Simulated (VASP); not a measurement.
# Be8N in VASP: a series of runs

One slab, Be8N, is run at these levels: PBEsol; tasks: single point.

Program: VASP 6.6.1. These are calculated values, not measurements. Logs are shortened: lines on timing, memory, paths and dates and some standing lists are left out, and cuts for length are marked.

### 1 The structure

The cell holds a slab with vacuum, 18 atoms: a = 4.580 Å, b = 4.580 Å, c = 20.383 Å, α = 90.00°, β = 90.00°, γ = 60.00°.

The cell was built by a generator and needn't be a form met in nature.

### 2 Single point, PBEsol

INCAR reads:

```
SYSTEM = Be8N
PREC = Accurate ; ENCUT = 520
EDIFF = 1E-6 ; ISMEAR = -1
SIGMA = 0.05 ; LREAL = Auto
LASPH = .TRUE. ; NELM = 80
ALGO = Fast ; ISIF = 2
LWAVE = .FALSE. ; LCHARG = .TRUE.
GGA = PS ; LELF = .TRUE.
LVHAR = .TRUE. ; NBANDS = 36
```

KPOINTS reads:

```
Automatic mesh
0
G
  3 3 1
  0 0 0
```

POSCAR reads:

```
Be8N
1.0
    4.5800000000      0.0000000000      0.0000000000
    2.2900000000      3.9663960000      0.0000000000
    0.0000000000      0.0000000000     20.3826450000
Be N
16 2
Direct
   -0.1666626328      0.3333252656      0.0490613461
    0.3333373672      0.3333252656      0.0490613461
   -0.1666628849      0.8333257698      0.0490613461
    0.3333371151      0.8333257698      0.0490613461
    0.0003124323     -0.0001008472      0.1436908703
    0.5000033777     -0.0000504236      0.1435485924
    0.0001122959      0.4999500806      0.1435093434
    0.5000618723      0.5000509278      0.1435584047
   -0.1668667999      0.3336025954      0.2270264728
    0.3334062471      0.3332748419      0.2269872237
   -0.1668526360      0.8332249226      0.2269872237
    0.3335185431      0.8332249226      0.2271932813
   -0.0007878363      0.0003529653      0.3193108647
    0.5007482085      0.0000756354      0.3197671352
   -0.0000414476      0.5001265633      0.3198014782
    0.5006273278      0.4992693619      0.3198603518
    0.0011433688      0.0124294196      0.4590915458
    0.2856732130     -0.1422197884      0.4649641889
```

Potentials or basis: VASP PAW PBE potentials, release 64 (Be, N).

The run is started by

```bash
$ cat potpaw_PBE.64/Be/POTCAR potpaw_PBE.64/N/POTCAR > POTCAR
$ mpirun -np 1 vasp_std > vasp.out
```

OUTCAR:

```text
SYSTEM = Be8N
   PREC = Accurate
   ENCUT = 520
   EDIFF = 1E-6
   ISMEAR = -1
   LREAL = Auto
   LASPH = .TRUE.
   NELM = 80
   ISIF = 2
   GGA = PS

 ion  position               nearest neighbor table
   1  0.833  0.333  0.049-   4 2.29   3 2.29   2 2.29   2 2.29   3 2.29   4 2.29   7 2.34   8 2.34
                             5 2.34
   2  0.333  0.333  0.049-   3 2.29   4 2.29   1 2.29   1 2.29   4 2.29   3 2.29   7 2.34   6 2.34
                             8 2.34
   3  0.833  0.833  0.049-   2 2.29   1 2.29   4 2.29   4 2.29   1 2.29   2 2.29   7 2.34   6 2.34
                             5 2.34
   4  0.333  0.833  0.049-   1 2.29   2 2.29   3 2.29   3 2.29   2 2.29   1 2.29   6 2.34   8 2.34
                             5 2.34
   5  0.000  1.000  0.144-  11 2.15   9 2.15  12 2.15   6 2.29   8 2.29   7 2.29   7 2.29   8 2.29
                             6 2.29   4 2.34   1 2.34   3 2.34
   6  0.500  1.000  0.144-  11 2.15  10 2.15  12 2.16   5 2.29   8 2.29   7 2.29   7 2.29   8 2.29
                             5 2.29   4 2.34   3 2.34   2 2.34
   7  0.000  0.500  0.144-  11 2.15  10 2.15   9 2.16   6 2.29   5 2.29   8 2.29   8 2.29   5 2.29
                             6 2.29   2 2.34   3 2.34   1 2.34
   8  0.500  0.500  0.144-   9 2.15  10 2.15  12 2.16   5 2.29   6 2.29   7 2.29   7 2.29   6 2.29
                             5 2.29   4 2.34   1 2.34   2 2.34
   9  0.833  0.334  0.227-   5 2.15   8 2.15   7 2.16  12 2.29  11 2.29  10 2.29  10 2.29  11 2.29
                            12 2.29  13 2.30  16 2.31  15 2.31
  10  0.333  0.333  0.227-   6 2.15   8 2.15   7 2.15   9 2.29  11 2.29  12 2.29  12 2.29  11 2.29
                             9 2.29  14 2.31  15 2.31  16 2.31
  11  0.833  0.833  0.227-   5 2.15   6 2.15   7 2.15   9 2.29  12 2.29  10 2.29  10 2.29   9 2.29
                            12 2.29  13 2.30  14 2.31  15 2.31
  12  0.334  0.833  0.227-   5 2.15   8 2.16   6 2.16   9 2.29  11 2.29  10 2.29  10 2.29  11 2.29
                             9 2.29  13 2.30  14 2.31  16 2.31
  13  0.999  0.000  0.319-  14 2.28  16 2.28  15 2.29  15 2.29  16 2.30  14 2.30  12 2.30   9 2.30
                            11 2.30
  14  0.501  0.000  0.320-  13 2.28  16 2.29  15 2.29  15 2.29  16 2.29  13 2.30  11 2.31  12 2.31
                            10 2.31
  15  1.000  0.500  0.320-  14 2.29  16 2.29  13 2.29  13 2.29  16 2.29  14 2.29   9 2.31  11 2.31
                            10 2.31
  16  0.501  0.499  0.320-  13 2.28  14 2.29  15 2.29  15 2.29  14 2.29  13 2.30   9 2.31  12 2.31
                            10 2.31
  17  0.001  0.012  0.459-  18 1.14
  18  0.286  0.858  0.465-  17 1.14

  LATTYP: Found a hexagonal cell.
 ALAT       =     4.5799996975
 C/A-ratio  =     4.4503594643

  Lattice vectors:

 A1 = (  -2.2900000000,  -3.9663960000,   0.0000000000)
 A2 = (   4.5800000000,   0.0000000000,   0.0000000000)
 A3 = (   0.0000000000,   0.0000000000,  20.3826450000)

Analysis of symmetry for initial positions (statically):
=====================================================================
 Subroutine PRICEL returns:
 Original cell was already a primitive cell.

 Routine SETGRP: Setting up the symmetry group for a
 hexagonal supercell.

 Subroutine GETGRP returns: Found  1 space group operations
 (whereof  1 operations were pure point group operations)
 out of a pool of 24 trial point group operations.

The static configuration has the point symmetry C_1 .

Analysis of symmetry for dynamics (positions and initial velocities):
=====================================================================
 Subroutine PRICEL returns:
 Original cell was already a primitive cell.

 Routine SETGRP: Setting up the symmetry group for a
 hexagonal supercell.

 Subroutine GETGRP returns: Found  1 space group operations
 (whereof  1 operations were pure point group operations)
 out of a pool of 24 trial point group operations.

The dynamic configuration has the point symmetry C_1 .

 Subroutine INISYM returns: Found  1 space group operations
 (whereof  1 operations are pure point group operations),
 and found     1 'primitive' translations

----------------------------------------------------------------------------------------

                                     Primitive cell

  volume of cell :     370.2730

  direct lattice vectors                    reciprocal lattice vectors
     4.580000000  0.000000000  0.000000000     0.218340611 -0.126059022  0.000000000
     2.290000000  3.966396000  0.000000000     0.000000000  0.252118044  0.000000000
     0.000000000  0.000000000 20.382645000     0.000000000  0.000000000  0.049061346
[... 48 lines left out ...]

Automatic generation of k-mesh.
 Grid dimensions read from file:
 generate k-points for:    3    3    1

 Generating k-lattice:

  Cartesian coordinates                     Fractional coordinates (reciprocal lattice)
     0.072780204 -0.042019674  0.000000000     0.333333333 -0.000000000  0.000000000
     0.000000000  0.084039348  0.000000000     0.000000000  0.333333333  0.000000000
     0.000000000  0.000000000  0.049061346     0.000000000  0.000000000  1.000000000

  Length of vectors
     0.084039342  0.084039348  0.049061346

  Shift w.r.t. Gamma in fractional coordinates (k-lattice)
     0.000000000  0.000000000  0.000000000

 Subroutine IBZKPT returns following result:
 ===========================================

 Found      5 irreducible k-points:

 Following reciprocal coordinates:
            Coordinates               Weight
  0.000000  0.000000  0.000000      1.000000
  0.333333  0.000000  0.000000      2.000000
  0.333333  0.333333  0.000000      2.000000
  0.000000  0.333333  0.000000      2.000000
 -0.333333  0.333333  0.000000      2.000000
   k-points           NKPTS =      5   k-points in BZ     NKDIM =      5   number of bands    NBANDS=     36
   number of dos      NEDOS =    301   number of ions     NIONS =     18
   total plane-waves  NPLWV = 207360
   dimension x,y,z NGX =    36 NGY =   36 NGZ =  160
   dimension x,y,z NGXF=    72 NGYF=   72 NGZF=  320
   ions per type =              16   2
   NGX,Y,Z   is equivalent  to a cutoff of  13.07, 13.07, 13.05 a.u.
   NGXF,Y,Z  is equivalent  to a cutoff of  26.13, 26.13, 26.10 a.u.
 SYSTEM =  Be8N
   PREC   = accura    normal or accurate (medium, high low for compatibility)
   ISTART =      0    job   : 0-new  1-cont  2-samecut
   ICHARG =      2    charge: 1-file 2-atom 10-const
   ISPIN  =      1    spin polarized calculation?
   LNONCOLLINEAR =      F non collinear calculations
   LSORBIT =      F    spin-orbit coupling
   LASPH  =      T    aspherical Exc in radial PAW
   ENCUT  =  520.0 eV  38.22 Ry    6.18 a.u.   8.52  8.52 37.90*2*pi/ulx,y,z
   NELM   =     80;   NELMIN=  2; NELMDL= -5     # of ELM steps
   EDIFF  = 0.1E-05   stopping-criterion for ELM
   LREAL  =      T    real-space projection
   EDIFFG = 0.1E-04   stopping-criterion for IOM
   NSW    =      0    number of steps for IOM
   IBRION =     -1    ionic relax: 0-MD 1-quasi-New 2-CG
   NFREE  =      0    steps in history (QN), initial steepest desc. (CG)
   ISIF   =      2    stress and relaxation
   ISYM   =      2    0-nonsym 1-usesym 2-fastsym
   POTIM  = 0.5000    time-step for ionic-motion
   TEBEG  =    0.0;   TEEND  =   0.0 temperature during run
   PSTRESS=    0.0 pullay stress
   NELECT =      42.0000    total number of electrons
   NUPDOWN=      -1.0000    fix difference up-down
   EMIN   =  10.00;   EMAX   =-10.00  energy-range for DOS
   EFERMI =   0.00;   METHOD = LEGACY
   ISMEAR =    -1;   SIGMA  =   0.05  broadening in eV -4-tet -1-fermi 0-gaus
   EFERMI_NEDOS =   21; number of points for ismear=-14 and -15
   IALGO  =     68    algorithm
   IMIX   =      4    mixing-type and parameters
     AMIX     =   0.40;   BMIX     =  1.00
     AMIX_MAG =   1.60;   BMIX_MAG =  1.00
  volume/ion in A,a.u.               =      20.57       138.82
  Fermi-wavevector in a.u.,A,eV,Ry     =   0.792472  1.497555  8.544619  0.628012
  Thomas-Fermi vector in A             =   1.898217
   LORBIT       =      0    0 simple, 1 ext, 2 COOP (PROOUT), +10 PAW based schemes
   GGA     = PS    functional components
   LHFCALC =     F    Hartree Fock is set to
   AEXX    =    0.0000 exact exchange contribution
   IVDW    =     0    specifies the selected vdW correction
   LEPSILON=     F    determine dielectric tensor
   LRPA    =     F    only Hartree local field effects (RPA)
 non-spin polarized calculation
 RMM-DIIS sequential band-by-band and
  energy-cutoff  :      520.00
  volume of cell :      370.27
 maximum number of plane-waves:     10005
 NGX is ok and might be reduce to    36
   NGX = 17   NGY = 17   NGZ = 75

 number of electron      42.0000000 magnetization

 Free energy of the ion-electron system (eV)
  ---------------------------------------------------
  ext. energy  EPLUGINS =         0.00000000
  ---------------------------------------------------
  free energy    TOTEN  =       -75.86374017 eV

  energy without entropy =      -75.77027142  energy(sigma->0) =      -75.81700580

 E-fermi :  -0.7412     XC(G=0):  -5.3972

 val. band max:       -0.7530823867   @ k =   0.3333   0.0000   0.0000
 cond. band min:       0.0340799471   @ k =  -0.3333   0.3333   0.0000
 fundamental gap:      0.7871623338
 Fermi energy:        -0.7411925358

 k-point     1 :       0.0000    0.0000    0.0000
  band No.  band energies     occupation
      1     -23.4010      2.00000
      2     -10.5902      2.00000
      3      -9.1513      2.00000
      4      -9.0934      2.00000
      5      -7.4322      2.00000
      6      -6.9393      2.00000
[... 169 lines left out ...]
     32       4.5862      0.00000
     33       4.9041      0.00000
 [bands above 33 left out]

------------------------ aborting loop because EDIFF is reached ----------------------------------------

  FORCE on cell =-STRESS in cart. coord.  units (eV):
  Direction    XX          YY          ZZ          XY          YZ          ZX
  --------------------------------------------------------------------------------------
  -------------------------------------------------------------------------------------
  Total      -12.8467891    -11.3370812      1.3483071      1.6228394      0.2177046     -0.3414985
  in kB      -55.5882608    -49.0557306      5.8341461      7.0220517      0.9420114     -1.4776694
  external PRESSURE =     -32.9366151 kB  Pullay stress =       0.0000000 kB

 VOLUME and BASIS-vectors are now :
 -----------------------------------------------------------------------------
  energy-cutoff  :      520.00
  volume of cell :      370.27
      direct lattice vectors                 reciprocal lattice vectors
     4.580000000  0.000000000  0.000000000     0.218340611 -0.126059022  0.000000000
     2.290000000  3.966396000  0.000000000     0.000000000  0.252118044  0.000000000
     0.000000000  0.000000000 20.382645000     0.000000000  0.000000000  0.049061346

 POSITION                                       TOTAL-FORCE (eV/Angst)
 -----------------------------------------------------------------------------------
      4.58000      1.32210      1.00000         0.003032     -0.013172      0.165147
      2.29000      1.32210      1.00000        -0.004492      0.001828      0.158079
      5.72500      3.30530      1.00000         0.012532      0.003667      0.162446
      3.43500      3.30530      1.00000        -0.015056      0.009049      0.178150
      2.29120      3.96600      2.92880         0.003644     -0.001112     -0.406939
      4.57990      3.96620      2.92590         0.000757     -0.000411     -0.414634
[... 10 lines left out ...]
      0.03370      0.04930      9.35750         2.626768     -1.704097      0.601673
      3.27270      3.40230      9.47720        -2.636033      1.708201     -0.105136
 -----------------------------------------------------------------------------------
    total drift:                                0.000348     -0.000247     -0.004608

  FREE ENERGIE OF THE ION-ELECTRON SYSTEM (eV)
  ---------------------------------------------------
  free  energy   TOTEN  =       -75.8637401711 eV

  energy  without entropy=      -75.7702714206  energy(sigma->0) =      -75.81700580
```

Wall time 84 s (1 thread of Intel Xeon 6975P-C (Granite Rapids), shared host); peak memory 0.45 GiB.

What came out:

```
Free energy            : -75.8637 eV
Largest force          : 3.188 eV/Å
Band gap on the k mesh : none (metal or under the smearing width)
```

Forces on the atoms (eV/Å):
```
Be   0.003 -0.013  0.165
Be  -0.004  0.002  0.158
Be   0.013  0.004  0.162
Be  -0.015  0.009  0.178
Be   0.004 -0.001 -0.407
Be   0.001  0.000 -0.415
Be   0.001 -0.001 -0.415
Be   0.001  0.000 -0.415
Be  -0.001  0.003  0.301
Be   0.001 -0.001  0.297
Be  -0.004 -0.001  0.302
Be   0.002 -0.001  0.305
Be  -0.002  0.001 -0.173
Be   0.006  0.000 -0.181
Be   0.001  0.000 -0.180
Be   0.003 -0.005 -0.180
N    2.627 -1.704  0.602
N   -2.636  1.708 -0.105
```

Caveat: the k mesh is coarse (spacing up to 0.53 Å⁻¹), so the values aren't converged; the standard files for N, O and F lose accuracy on very short bonds; the PAW data sets were made with another functional, which shifts forces and pressure a little.

### 3 Single point, PBEsol

INCAR reads:

```
SYSTEM = Be8N
  PREC = Accurate
  ENCUT = 520
  EDIFF = 1E-7
  ISMEAR = -1
  SIGMA = 0.05
  LREAL = Auto
  LASPH = .True.
  NELM = 60
  ALGO = Normal
  ISIF = 2
  LWAVE = .False.
  LCHARG = .False.
  GGA = PS
  NBANDS = 36
```

KPOINTS reads:

```
Automatic mesh
0
Gamma
  3 3 1
  0 0 0
```

POSCAR reads:

```
Be8N
1.0
    4.5800000000      0.0000000000      0.0000000000
    2.2900000000      3.9663960000      0.0000000000
    0.0000000000      0.0000000000     20.3826450000
Be N
16 2
Direct
   -0.1666626328      0.3333252656      0.0490613461
    0.3333373672      0.3333252656      0.0490613461
   -0.1666628849      0.8333257698      0.0490613461
    0.3333371151      0.8333257698      0.0490613461
    0.0027070036     -0.0011345312      0.1335498901
    0.5019058988     -0.0012353784      0.1334812042
    0.0020373136      0.4992441501      0.1334370490
    0.5019002163      0.4998240216      0.1334664858
   -0.1658892125      0.3333504774      0.2195053684
    0.3338186216      0.3331487829      0.2194563071
   -0.1659421183      0.8326702629      0.2195397114
    0.3343937157      0.8328719573      0.2195397114
    0.0027691280     -0.0010841076      0.3061477056
    0.5030966389     -0.0010841076      0.3069179687
    0.0029410757      0.4987903376      0.3062997957
    0.5031670769      0.4985130078      0.3068836258
    0.0011049064      0.0028993575      0.4549311436
    0.2750205158     -0.1280759662      0.4529147223
```

Potentials or basis: VASP PAW PBE potentials, release 64 (Be, N).

The run is started by

```bash
$ cat potpaw_PBE.64/Be/POTCAR potpaw_PBE.64/N/POTCAR > POTCAR
$ mpirun -np 1 vasp_std > vasp.out
```

It took 77 s on 1 thread of Intel Xeon 6975P-C (Granite Rapids), shared host; peak memory 0.45 GiB.

It converged, with:

```yaml
Free_energy: -75.7181 eV
Largest_force: 4.214 eV/Å
Band_gap_on_the_k_mesh: none (metal or under the smearing width)
```

Forces on the atoms (eV/Å):
```
Be   0.009 -0.014 -0.602
Be   0.002 -0.001 -0.609
Be   0.016  0.001 -0.602
Be  -0.005  0.005 -0.584
Be  -0.011  0.006  0.489
Be   0.006  0.012  0.485
Be  -0.001  0.000  0.481
Be  -0.008 -0.013  0.486
Be  -0.004 -0.002 -0.304
Be   0.012 -0.006 -0.293
Be   0.002  0.005 -0.309
Be   0.004 -0.003 -0.259
Be  -0.027  0.013  0.290
Be   0.017  0.006  0.287
Be  -0.006  0.006  0.332
Be   0.000 -0.017  0.287
N   -3.686  2.009  0.369
N    3.681 -2.005  0.055
```

Levels at points of the mesh, in eV from the Fermi level:
```tsv
k point	band 20	band 21	band 22	band 23	band 24	band 25
(0.00, 0.00, 0.00)	-1.75	-1.74	-1.60	3.02	3.03	3.09
```

Caveat: the k mesh is coarse (spacing up to 0.53 Å⁻¹), so the values aren't converged; the standard files for N, O and F lose accuracy on very short bonds; the PAW data sets were made with another functional, which shifts forces and pressure a little.

### 4 Single point, PBEsol

INCAR reads:

```
PREC = Accurate
ENCUT = 520
EDIFF = 1E-6
ISMEAR = -1
SIGMA = 0.05
LREAL = Auto
LASPH = True
NELM = 60
ALGO = Fast
ISIF = 2
LWAVE = False
LCHARG = False
GGA = PS
NBANDS = 36
```

KPOINTS reads:

```
Automatic mesh
0
Gamma
  3 3 1
```

POSCAR reads:

```
Be8N
1.0
    4.5800000000      0.0000000000      0.0000000000
    2.2900000000      3.9663960000      0.0000000000
    0.0000000000      0.0000000000     20.3826450000
Be N
16 2
Direct
   -0.1666626328      0.3333252656      0.0490613461
    0.3333373672      0.3333252656      0.0490613461
   -0.1666628849      0.8333257698      0.0490613461
    0.3333371151      0.8333257698      0.0490613461
    0.0019385286     -0.0009076250      0.1444807580
    0.5020654927     -0.0013362256      0.1443826353
    0.0016064828      0.4993197855      0.1442992310
    0.5020582426      0.4994206327      0.1443875415
   -0.1653809361      0.3327706059      0.2290576125
    0.3349348740      0.3326193350      0.2288123058
   -0.1653467483      0.8327458983      0.2290674248
    0.3348254515      0.8326198393      0.2290772370
    0.0027574272     -0.0012353784      0.3235890141
    0.5027220822     -0.0010336840      0.3233731442
    0.0029512090      0.4986390668      0.3226568485
    0.5027396238      0.4985382196      0.3233878626
    0.0001355948     -0.0033279582      0.5077113397
    0.2547693323     -0.1119404114      0.4937092316
```

The run is started by

```bash
$ cat potpaw_PBE.64/Be/POTCAR potpaw_PBE.64/N/POTCAR > POTCAR
$ mpirun -np 1 vasp_std > vasp.out
```

Run time: 76 s. Hardware: 1 thread of Intel Xeon 6975P-C (Granite Rapids), shared host; peak memory 0.46 GiB.

Results (log left out):

- Free energy: -75.7365 eV
- Largest force: 11.281 eV/Å
- Band gap on the k mesh: none (metal or under the smearing width)

Forces in eV/Å, atoms in the order of the input:
```
Be   0.004 -0.004  0.226
Be   0.006 -0.003  0.218
Be   0.006  0.000  0.227
Be   0.003 -0.001  0.237
Be   0.004 -0.001 -0.334
Be  -0.003  0.007 -0.328
Be   0.003 -0.003 -0.321
Be  -0.007  0.000 -0.330
Be   0.005  0.003  0.270
Be  -0.009  0.004  0.298
Be  -0.001 -0.006  0.269
Be  -0.001  0.002  0.282
Be  -0.006  0.002 -0.231
Be   0.000 -0.002 -0.191
Be  -0.003  0.003 -0.157
Be   0.001  0.001 -0.197
N   -9.817  4.617  3.093
N    9.818 -4.618 -3.031
```

Levels at points of the mesh, in eV from the Fermi level:
```csv
k point,band 19,band 20,band 21,band 22,band 23,band 24,band 25,band 26
"(0.00, 0.00, 0.00)",-1.76,-1.66,-1.65,-1.64,2.76,2.76,2.79,3.04
```

Caveat: the k mesh is coarse (spacing up to 0.53 Å⁻¹), so the values aren't converged; the standard files for N, O and F lose accuracy on very short bonds; the PAW data sets were made with another functional, which shifts forces and pressure a little.
